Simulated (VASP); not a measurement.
Calculation: PBE GGA, VASP's PBE PAW potentials (set 64) (plane waves; VASP).

VASP ran on this input.

### INCAR
```
SYSTEM = Al2Pt
PREC = Accurate
ENCUT = 300
EDIFF = 1E-6
NELM = 100
ALGO = Normal
LREAL = .FALSE.
LASPH = .TRUE.
ISMEAR = 0
SIGMA = 0.136
GGA = PE
LMAXMIX = 6
LWAVE = .FALSE.
LCHARG = .FALSE.
ISIF = 2
```

File POSCAR:
```
Al2Pt
4.2212220
  0.0000000000   0.7071068520   0.7071068520
  0.7071068520   0.0000000000   0.7071068520
  0.7071068520   0.7071068520   0.0000000000
Al Pt
2 1
Cartesian
  0.3535534260   0.3535534260   0.3535534260
  1.0606602780   1.0606602780   1.0606602780
  0.0000000000   0.0000000000   0.0000000000
```

File KPOINTS:
```
Automatic
0
gamma
8 8 8
0 0 0
```

POTCAR, in this order: Al Pt (PBE.64 set). Program: vasp_std.

At this cut-off the stress carries a Pulay error, which pulls relaxed volumes low. Gaps are read on the run's mesh, which can miss a band edge. Unless said otherwise, spin-orbit coupling is left out, though it shifts the bands of the heavy elements here.

### Question
Estimate the energy per atom (σ→0), pressure, band gap (on the k-mesh).

### Answer

| Property | Result |
|---|---|
| energy per atom (σ→0) | -5.412 eV/atom |
| band gap (on the k-mesh) | none (metal, semimetal or under 0.01 eV) |
| pressure | -1.82 GPa |

File OSZICAR:
```
...
DAV:   7    -0.162720520133E+02    0.79530E-01   -0.21380E-01   756   0.458E+00    0.165E+00
DAV:   8    -0.162432335492E+02    0.28818E-01   -0.33325E-02   808   0.180E+00    0.256E-01
DAV:   9    -0.162432328867E+02    0.66252E-06   -0.19341E-03   808   0.427E-01    0.168E-01
DAV:  10    -0.162434037761E+02   -0.17089E-03   -0.33186E-04   768   0.148E-01    0.185E-02
DAV:  11    -0.162434008532E+02    0.29229E-05   -0.18851E-05   836   0.444E-02    0.855E-03
DAV:  12    -0.162434030061E+02   -0.21529E-05   -0.61688E-06   764   0.184E-02    0.227E-03
DAV:  13    -0.162434029392E+02    0.66898E-07   -0.50810E-07   540   0.729E-03
   1 F= -.16243403E+02 E0= -.16236127E+02  d E =-.145516E-01
```

The structure comes from a computed database's Al2Pt entry; how it stands against other phases isn't given here. The cell was not relaxed at this level. The run is one of a series of settings (KPOINTS 8×8×8 Γ-centred mesh against the base run), some of them coarse on purpose.
